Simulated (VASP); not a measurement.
Level of theory: HSE06 screened hybrid, VASP's PBE PAW potentials (set 64) (plane waves; VASP).

VASP input:

**INCAR**
```
LASPH = T   ! aspherical one-centre terms
NELECT = 256.0
LMAXMIX = 4   ! l cut-off of mixed one-centre charges
AEXX = 0.25
ALGO = Normal   ! blocked Davidson
NELM = 50   ! most electronic steps
NELMIN = 4
ISYM = 0
PRECFOCK = Fast
HFSCREEN = 0.2
SYSTEM = Al32As32H
PREC = Normal
EDIFF = 1E-5
ISMEAR = 0
GGA = PE   ! PBE
LREAL = Auto
LCHARG = F
ISIF = 0
LWAVE = F
ENCUT = 400   ! plane-wave cut-off (eV)
SIGMA = 0.05   ! width (eV)
LHFCALC = T
```

KPOINTS:
```
K-points
0
gamma
  1 1 1
```

**POSCAR**
```
Al32As32H
11.4648460
  1.0000000184   0.0000000000   0.0000000000
  0.0000000000   1.0000000184   0.0000000000
  0.0000000000   0.0000000000   1.0000000184
Al As H
32 32 1
Cartesian
  0.5008432899   0.9982202462   0.9991585397
  0.7515937324   0.2498011058   0.9991364222
  0.7499350194   0.9997466199   0.2493267129
  0.0000450595   0.0001848633   0.9990973295
  0.2500880855   0.2501320383   0.0000775978
  0.4995604321   0.4996963698   0.0004866843
  0.7500672528   0.7500371344   0.9991213075
  0.2487679957   0.9979439062   0.2489116508
  0.4992737714   0.2497796239   0.2510360725
  0.7507389743   0.5002019904   0.2498873507
  0.5006844417   0.9971158755   0.5016503290
  0.7517231252   0.2493173099   0.5007742699
  0.7505102810   0.9996078420   0.7492212980
  0.9981664251   0.5008583003   0.9989965076
  0.2499135992   0.7515996504   0.9987912655
  0.9980749537   0.2488578651   0.2490081851
  0.2494980230   0.4998265271   0.2504199702
  0.5002041761   0.7507060720   0.2500373764
  0.0032707007   0.0032641531   0.5003779501
  0.2808295279   0.2806124783   0.4737093240
  0.4826551957   0.4823808863   0.4870479745
  0.7479623248   0.7478813306   0.5004748767
  0.2489147565   0.0036621385   0.7460998579
  0.5025924231   0.2468804227   0.7560463903
  0.7468940022   0.5014455599   0.7470035053
  0.9996552453   0.7501084957   0.2491676933
  0.9973855774   0.5006320635   0.5013171535
  0.2495404851   0.7515411745   0.5006178846
  0.0037845099   0.2487376716   0.7461669272
  0.2465979616   0.5025846555   0.7558009987
  0.5018694077   0.7465806214   0.7470259064
  0.9995307516   0.7506560989   0.7493130213
  0.6247728734   0.1240435502   0.1246090191
  0.8743566268   0.3747879925   0.1252560792
  0.8744892995   0.1234957113   0.3757461783
  0.1244989492   0.1245187042   0.1255827199
  0.3741920182   0.3743578314   0.1259230103
  0.6246306739   0.6246907380   0.1259257398
  0.8745043754   0.8746804123   0.1250935773
  0.3772605931   0.1175163272   0.3735174921
  0.6281655759   0.3715461940   0.3742341364
  0.8741192726   0.6253985474   0.3757224901
  0.6244813922   0.1245720602   0.6258798256
  0.8742224165   0.3743431545   0.6274000818
  0.8757929778   0.1243598040   0.8740585680
  0.1238469009   0.6250720963   0.1241896559
  0.3747601901   0.8741786585   0.1252526540
  0.1180996391   0.3773425371   0.3732927644
  0.3716580287   0.6277976791   0.3741749385
  0.6254141586   0.8740547033   0.3758592379
  0.1328350748   0.1326652515   0.6173832683
  0.3749733952   0.3749667874   0.6429604917
  0.6172754254   0.6169684176   0.6182778019
  0.8747823321   0.8748641184   0.6248119599
  0.3738106154   0.1221748407   0.8775081924
  0.6263371784   0.3752813549   0.8774377693
  0.8732462382   0.6247322377   0.8740784959
  0.1234967860   0.8744095839   0.3757422066
  0.1244423035   0.6246400000   0.6257410238
  0.3745538903   0.8738408170   0.6276299763
  0.1221973241   0.3737424970   0.8774753885
  0.3751960876   0.6261343899   0.8770276240
  0.6247871237   0.8732768263   0.8741464588
  0.1243612072   0.8759556308   0.8740763596
  0.3764951627   0.3753340684   0.3947751134
```

POTCAR, in this order: Al As H (PBE.64 set). Program: vasp_gam. Read from the step before: WAVECAR.

The run wrote:

**OSZICAR**
```
       N       E                     dE             d eps       ncg     rms          rms(c)
DAV:   1    -0.353666097238E+03   -0.35367E+03   -0.22026E+01   370   0.993E+00    0.432E+01
DAV:   2    -0.353842096377E+03   -0.17600E+00   -0.75050E-01   386   0.193E+00    0.338E+01
DAV:   3    -0.353812481096E+03    0.29615E-01   -0.24808E-02   371   0.336E-01    0.212E+01
DAV:   4    -0.353801088824E+03    0.11392E-01   -0.62850E-03   356   0.148E-01    0.126E+01
DAV:   5    -0.353797032900E+03    0.40559E-02   -0.14663E-03   356   0.764E-02    0.744E+00
DAV:   6    -0.353795644414E+03    0.13885E-02   -0.72879E-04   340   0.514E-02    0.434E+00
DAV:   7    -0.353795225311E+03    0.41910E-03   -0.23425E-04   347   0.277E-02    0.250E+00
DAV:   8    -0.353795084267E+03    0.14104E-03   -0.44544E-05   283   0.153E-02    0.144E+00
DAV:   9    -0.353795048406E+03    0.35861E-04   -0.33068E-05   291   0.121E-02    0.821E-01
DAV:  10    -0.353795045817E+03    0.25893E-05   -0.10619E-05   211   0.699E-03
   1 F= -.35379505E+03 E0= -.35379503E+03  d E =-.220999E-04
```

**OUTCAR**
```
------------------------ aborting loop because EDIFF is reached ----------------------------------------
  volume of cell :     1506.97
      direct lattice vectors                 reciprocal lattice vectors
    11.464846211  0.000000000  0.000000000     0.087223150  0.000000000  0.000000000
     0.000000000 11.464846211  0.000000000     0.000000000  0.087223150  0.000000000
     0.000000000  0.000000000 11.464846211     0.000000000  0.000000000  0.087223150
  FREE ENERGIE OF THE ION-ELECTRON SYSTEM (eV)
  ---------------------------------------------------
  free  energy   TOTEN  =      -353.7950458167 eV

  energy  without entropy=     -353.7950237168  energy(sigma->0) =     -353.79503477

  exchange ACFDT corr.  =         0.00000000  see jH, gK, PRB 81, 115126
```
(Selected blocks of OUTCAR.)

The cell is charged, with a uniform compensating background. The supercell is sampled at Γ alone, which is coarse: total energies, pressure and levels can be off, energies of defects by several tenths of an eV.

The cell is a supercell with a defect, built from AlAs (zinc blende): H_i, charge +1. H sits between two Al atoms (1.79 and 2.03 Å away), as a hydride would, and an empty level lies only 0.28 eV above the highest filled one. A proton tends to bind to As instead, so this site is probably not the lowest for this charge. The cell's shape comes from a PBE relaxation. The run is not spin-polarised, so no state with unpaired spins was tried.
